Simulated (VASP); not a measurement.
A convergence study with VASP on MnO2 (rutile): one setting is varied, all else stays as given below, so the limit is that of these other settings. Each run relaxes cell and ions from the cell shown.

```
MnO2
1.0
    4.40000     0.00000     0.00000
    0.00000     4.40000     0.00000
    0.00000     0.00000     2.87000
Mn O
2 4
Direct
  0.00000   0.00000   0.00000
  0.50000   0.50000   0.50000
  0.30500   0.30500   0.00000
  0.80500   0.19500   0.50000
  0.19500   0.80500   0.50000
  0.69500   0.69500   0.00000
```
Starting moments (μB, in the order of the record's atoms Mn Mn O O O O): 3.0 -3.0 0.0 0.0 0.0 0.0.

Calculation: PBE GGA, VASP's PBE PAW potentials (set 64) (plane waves; VASP). The tightest run used: 700 eV cut-off, 7×7×11 Γ-centred mesh, Gaussian smearing of 0.050 eV, potentials Mn_pv O.

```tsv
setting	relaxed volume (Å³/atom)	E (eV/atom)	irreducible k-points
1×1×2 mesh	9.492	-7.8405	2
2×2×3 mesh	9.366	-7.9770	6
3×3×4 mesh	9.375	-7.9880	9
```

Problem. These are the cheaper rows. Estimate the results at 7×7×11 mesh, and how far the last row shown lies from them.

Solution. 
| quantity | tightest run | last row shown is off by |
|---|---|---|
| relaxed volume (Å³/atom) | 9.386 | -0.011 |
| E (eV/atom) | -7.9897 | 0.0018 |

The compound is MnO2 in the rutile structure.
